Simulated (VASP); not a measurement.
Level of theory: PBE GGA, VASP's PBE PAW potentials (set 64) (plane waves; VASP).

Input for VASP

**KPOINTS**
```
Automatic
0
G
  1 1 1
0 0 0
```

**INCAR**
```
SYSTEM = La36FO53
PREC = Normal
ENCUT = 400
EDIFF = 1E-6
NELM = 100
ALGO = Fast
LREAL = Auto
LASPH = .TRUE.
ISMEAR = 0
SIGMA = 0.05
GGA = PE
LMAXMIX = 6
LWAVE = .TRUE.
LCHARG = .FALSE.
NELMIN = 4
ISYM = 0
ISPIN = 2
NUPDOWN = 1
LORBIT = 11
LHYPERFINE = .TRUE.
```

### POSCAR
```
La36FO53
1
   11.8208521095     0.0000000000     0.0000000000
   -5.9104260547    10.2371572038     0.0000000000
    0.0000000000     0.0000000000    12.3173448209
La O F
36 53 1
Direct
  0.2188907415   0.1038590671   0.3736869722
  0.1114718947   0.2223597607   0.1239172865
  0.2226790399   0.1112658858   0.8764189567
  0.1047089493   0.2197263967   0.6274014749
  0.2183343036   0.4477246537   0.3730801848
  0.1100828429   0.5562184600   0.1220008057
  0.2220666877   0.4444669889   0.8767664556
  0.1106861853   0.5557049136   0.6242749673
  0.2219612724   0.7778477903   0.3762488467
  0.1104775479   0.8874460852   0.1221582140
  0.2222897414   0.7780600221   0.8755816371
  0.1109488012   0.8884713603   0.6243110874
  0.5557290453   0.1109351743   0.3762218657
  0.4442377803   0.2223219364   0.1240965754
  0.5562423986   0.1103941849   0.8779447458
  0.4475245717   0.2187796553   0.6267920343
  0.5628979953   0.4486886993   0.3733971641
  0.4444921549   0.5552502680   0.1236948795
  0.5552506063   0.4447473646   0.8762004112
  0.4478959986   0.5630285799   0.6272345745
  0.5556760114   0.7777871569   0.3760746785
  0.4441105743   0.8888800258   0.1246392690
  0.5568242506   0.7800883580   0.8780878849
  0.4451367541   0.8897095664   0.6239334726
  0.8889963443   0.1111340943   0.3762918258
  0.7781666174   0.2225292427   0.1247170637
  0.8873694605   0.1105265273   0.8780608994
  0.7777306721   0.2217962702   0.6239090322
  0.8891960426   0.4447435651   0.3762818416
  0.7794164917   0.5564343878   0.1219360592
  0.8887874099   0.4443519965   0.8755024820
  0.7779853558   0.5557038853   0.6239951114
  0.8889606938   0.7776786156   0.3762961820
  0.7778949933   0.8887077314   0.1246994680
  0.8886524669   0.7775392597   0.8754904033
  0.7774176524   0.8893060610   0.6239585520
  0.2211352772   0.1092642446   0.1777874685
  0.1143104907   0.2234835689   0.3259873233
  0.0006023401   0.0005186974   0.0003321628
  0.2231972999   0.1141474172   0.6744237556
  0.1094642104   0.2210325907   0.8234452827
  0.0004665643   0.0000407789   0.4995113806
  0.2215614419   0.4456294671   0.1770686669
  0.1115944545   0.5562397863   0.3222416480
  0.0001558992   0.3332876833   0.0001870887
  0.2241566944   0.4438821125   0.6748557662
  0.1126060156   0.5550914918   0.8232578803
  0.0003525945   0.3337682408   0.5001588873
  0.2231446183   0.7777867911   0.1768540876
  0.1103224605   0.8884378640   0.3223169604
  0.9997731909   0.6665214426   0.0005178088
  0.2236797907   0.7778395908   0.6763173791
  0.1115417369   0.8911254559   0.8230430942
  0.9999016372   0.6664993842   0.4999473994
  0.5550920394   0.1127513917   0.1777547862
  0.4431961536   0.2244719310   0.3266496765
  0.3333913826   0.0007199064   0.0000803863
  0.5561817031   0.1122516071   0.6773269138
  0.4460764952   0.2221694203   0.8226462002
  0.3330319900   0.9999756598   0.4997254725
  0.5575537956   0.4450880920   0.1774412224
  0.4423692543   0.5521974685   0.3259322075
  0.3335288710   0.3332721853   0.0002732010
  0.5522509865   0.4428525858   0.6736504636
  0.4451439820   0.5580114364   0.8231272505
  0.5539758233   0.7756510829   0.1772607381
  0.4435569204   0.8879368538   0.3235490218
  0.3332503212   0.6662918222   0.0001567067
  0.5549269417   0.7779650487   0.6775861522
  0.4432320142   0.8879581106   0.8232340782
  0.3335518763   0.6663279990   0.4998326669
  0.8910913031   0.1116651120   0.1776450176
  0.7776988473   0.2231177118   0.3237589202
  0.6667904767   0.0000730306   0.0000265982
  0.8895278021   0.1107331742   0.6775331113
  0.7777191780   0.2234321185   0.8232058937
  0.6668153825   0.0001293308   0.4999628952
  0.8878575021   0.4434778369   0.1769067505
  0.7779781937   0.5549878079   0.3223248166
  0.6661883694   0.3332747844   0.0002479363
  0.8873660079   0.4431166367   0.6765282010
  0.7751255004   0.5535737371   0.8227079776
  0.6668753390   0.3337699147   0.5002167552
  0.8889337279   0.7787786420   0.1769049055
  0.7789598378   0.8892710969   0.3234624906
  0.6664144194   0.6663212428   0.0002193636
  0.8888263149   0.7792097372   0.6762803732
  0.7792449531   0.8890341234   0.8232627773
  0.6665965001   0.6670349893   0.4992640540
  0.3316047269   0.3330057721   0.5008686133
```

POTCAR, in this order: La O F (PBE.64 set). Program: vasp_gam. Read from the step before: WAVECAR. The INCAR's line for the spin-polarised start is left out here.

Output

File OSZICAR:
```
       N       E                     dE             d eps       ncg     rms          rms(c)
DAV:   1    -0.750021349986E+03   -0.75002E+03   -0.21314E-04  3141   0.288E-02    0.764E-03
RMM:   2    -0.750021348757E+03    0.12299E-05   -0.35286E-05  2459   0.153E-02    0.462E-03
RMM:   3    -0.750021348836E+03   -0.78937E-07   -0.28830E-05  2763   0.905E-03    0.290E-03
RMM:   4    -0.750021349242E+03   -0.40604E-06   -0.66506E-06  2250   0.590E-03
   1 F= -.75002135E+03 E0= -.75001795E+03  d E =-.680099E-02  mag=     1.0000
```

**OUTCAR**
```
------------------------ aborting loop because EDIFF is reached ----------------------------------------
  FORCE on cell =-STRESS in cart. coord.  units (eV):
  Direction    XX          YY          ZZ          XY          YZ          ZX
  --------------------------------------------------------------------------------------
  Total      -28.4170530    -28.6316154    -28.5432192     -0.1680392      0.0047825     -0.0463061
  in kB      -30.5452978    -30.7759295    -30.6809130     -0.1806242      0.0051406     -0.0497742
  external PRESSURE =     -30.6673801 kB  Pullay stress =       0.0000000 kB
  volume of cell :     1490.55
      direct lattice vectors                 reciprocal lattice vectors
    11.820852110  0.000000000  0.000000000     0.084596270  0.048841684  0.000000000
    -5.910426055 10.237157204  0.000000000     0.000000000  0.097683369  0.000000000
     0.000000000  0.000000000 12.317344821     0.000000000  0.000000000  0.081186328
 POSITION                                       TOTAL-FORCE (eV/Angst)
 -----------------------------------------------------------------------------------
      1.97362      1.06322      4.60283        -0.003961      0.008423     -0.012587
      0.00345      2.27633      1.52633        -0.018554     -0.002769      0.066508
      1.97463      1.13905     10.79515         0.005691      0.017507     -0.068640
     -0.06093      2.24937      7.72792         0.004182      0.000730     -0.000607
     -0.06535      4.58343      4.59536         0.012308     -0.014471      0.013167
     -1.98622      5.69410      1.50273         0.008037     -0.008400     -0.010081
     -0.00197      4.55008     10.79943         0.006660     -0.008411     -0.076293
     -1.97605      5.68884      7.68941         0.017371     -0.032619      0.010313
     -1.97364      7.96295      4.63439         0.035783      0.034248      0.028254
     -3.93925      9.08493      1.50466        -0.005525      0.006428     -0.009618
     -1.97101      7.96512     10.78484        -0.007507     -0.000311     -0.034174
     -3.93973      9.09542      7.68985         0.009531      0.042632      0.001007
      5.91352      1.13566      4.63405        -0.054155      0.015414     -0.010093
      3.93725      2.27594      1.52854         0.008655     -0.008904      0.071619
      5.92278      1.13012     10.81395        -0.008935      0.011574      0.000291
      3.99704      2.23968      7.72041        -0.006821     -0.004520      0.013687
      4.00199      4.59330      4.59926        -0.014050     -0.011761     -0.000433
      1.97251      5.68418      1.52359         0.014788      0.014037      0.071392
      3.93489      4.55295     10.79246        -0.013776      0.006054     -0.066929
      1.96677      5.76381      7.72586         0.023688     -0.035562     -0.016151
      1.97151      7.96233      4.63224         0.022941     -0.029119     -0.006658
     -0.00389      9.09960      1.53522         0.021912      0.025961      0.021606
      1.97148      7.98589     10.81571         0.008102     -0.031030      0.004438
      0.00333      9.10810      7.68520        -0.068173     -0.020303     -0.014692
      9.85184      1.13770      4.63492         0.017115      0.027809     -0.015115
      7.88335      2.27807      1.53618         0.006912     -0.028872      0.013851
      9.83620      1.13148     10.81538         0.001694      0.018190      0.003023
      7.88253      2.27056      7.68490         0.023978      0.062697     -0.008621
      7.88243      4.55291      4.63479         0.012514     -0.042932      0.028974
      5.92460      5.69631      1.50193        -0.020899      0.005237      0.002435
      7.87991      4.54890     10.78387         0.012053      0.003210     -0.023833
      5.91200      5.68883      7.68596        -0.036035      0.001697      0.015179
      5.91186      7.96122      4.63497        -0.059524     -0.001403      0.024358
      3.94274      9.09784      1.53597        -0.022876      0.001412      0.010384
      5.90904      7.95979     10.78372        -0.006145     -0.013627     -0.030720
      3.93356      9.10397      7.68551         0.056357     -0.051329     -0.017979
      1.96821      1.11856      2.18987        -0.023437      0.014709     -0.043785
      0.03036      2.28784      4.01530         0.034314     -0.002365      0.008843
      0.00405      0.00531      0.00409         0.005279      0.008959      0.004732
      1.96372      1.16855      8.30711        -0.013663      0.016312     -0.023892
     -0.01244      2.26275     10.14266         0.014303     -0.004985      0.013904
      0.00527      0.00042      6.15265        -0.008365     -0.005218      0.006893
     -0.01481      4.56198      2.18102         0.027344      0.013057     -0.026348
     -1.96847      5.69431      3.96916        -0.007335      0.030012     -0.025339
     -1.96803      3.41192      0.00230         0.010255     -0.000895      0.002339
      0.02619      4.54409      8.31243         0.020899      0.002153     -0.016818
     -1.94973      5.68256     10.14035         0.023249      0.024919     -0.027585
     -1.96854      3.41684      6.16063        -0.002543      0.000740     -0.006707
     -1.95929      7.96233      2.17837        -0.008071     -0.025248     -0.022470
     -3.94694      9.09508      3.97009        -0.012502     -0.001964     -0.021756
      7.87875      6.82328      0.00638        -0.002145      0.004386      0.009165
     -1.95328      7.96287      8.33043        -0.016921     -0.027546      0.006179
     -3.94841      9.12259     10.13771        -0.019466      0.004494     -0.021275
      7.88039      6.82306      6.15802         0.003825      0.003226      0.011109
      5.89525      1.15425      2.18947        -0.002237      0.022665      0.000275
      3.91223      2.29795      4.02346         0.007165      0.029868      0.003603
      3.93672      0.00737      0.00099         0.000498      0.006888      0.004588
      5.91109      1.14914      8.34287         0.025382      0.001751      0.034099
      3.95989      2.27438     10.13282        -0.003596      0.013654      0.034195
     -1.97356     10.23691      6.15529         0.004781     -0.006887      0.009642
      3.96010      4.55644      2.18560        -0.015707     -0.023206     -0.030703
      1.96546      5.65293      4.01462        -0.026240     -0.017608      0.000896
      1.97281      3.41176      0.00337         0.002747      0.004858      0.011781
      3.91063      4.53355      8.29759        -0.003687     -0.035734     -0.005512
      1.96390      5.71245     10.13874        -0.021928     -0.020674      0.034740
      1.96404      7.94046      2.18338        -0.027430     -0.014670      0.019508
     -0.00486      9.08995      3.98526         0.018928     -0.016176      0.005842
      0.00123      6.82093      0.00193         0.001542     -0.000889      0.003010
      1.96160      7.96415      8.34606        -0.021544      0.036202      0.040747
     -0.00883      9.09017     10.14006         0.039421     -0.000366      0.033324
      0.00459      6.82130      6.15661        -0.013161      0.009539      0.004370
      9.87347      1.14313      2.18811         0.019266     -0.003223      0.000052
      7.87434      2.28409      3.98785        -0.008258     -0.007198      0.001412
      7.88160      0.00075      0.00033        -0.005824     -0.000710     -0.020938
      9.86050      1.13359      8.34541        -0.024316     -0.027690      0.034468
      7.87272      2.28731     10.13971        -0.011543     -0.040872      0.029849
      7.88156      0.00132      6.15822        -0.005228     -0.001826      0.007487
      7.87409      4.53995      2.17902        -0.012049      0.021367     -0.017529
      5.91615      5.68150      3.97019         0.023144      0.003485     -0.020059
      5.90512      3.41179      0.00305        -0.010273     -0.002048     -0.000211
      7.87041      4.53625      8.33303        -0.008754      0.031427     -0.006697
      5.89079      5.66702     10.13358         0.006590     -0.010262     -0.012890
      5.91031      3.41686      6.16134         0.006146      0.000519     -0.010890
      5.90504      7.97248      2.17900         0.033639      0.001968     -0.017851
      3.95200      9.10361      3.98420        -0.008662      0.007901      0.006848
      3.93934      6.82124      0.00270        -0.004468     -0.008940     -0.004842
      5.90122      7.97689      8.32998         0.033179     -0.007870      0.000451
      3.95677      9.10118     10.14041        -0.030751      0.032677      0.033931
      3.93728      6.82854      6.14961         0.006123      0.001420      0.011148
      1.95164      3.40903      6.16937         0.028746      0.008995     -0.022593
 -----------------------------------------------------------------------------------
    total drift:                                0.002422      0.002561     -0.028741
  FREE ENERGIE OF THE ION-ELECTRON SYSTEM (eV)
  ---------------------------------------------------
  free  energy   TOTEN  =      -750.0213492415 eV

...
```
(Selected blocks of OUTCAR.)

This is a single-point run: the atoms and cell were held fixed, and small forces remain. At this cut-off the stress carries a Pulay error, which pulls relaxed volumes low.  The supercell is sampled at Γ alone, which is coarse: total energies, pressure and levels can be off, energies of defects by several tenths of an eV. The run has a spin-polarised start.

The cell is a neutral supercell of trigonal La2O3 (P-3m1) with one oxygen atom replaced by fluorine.
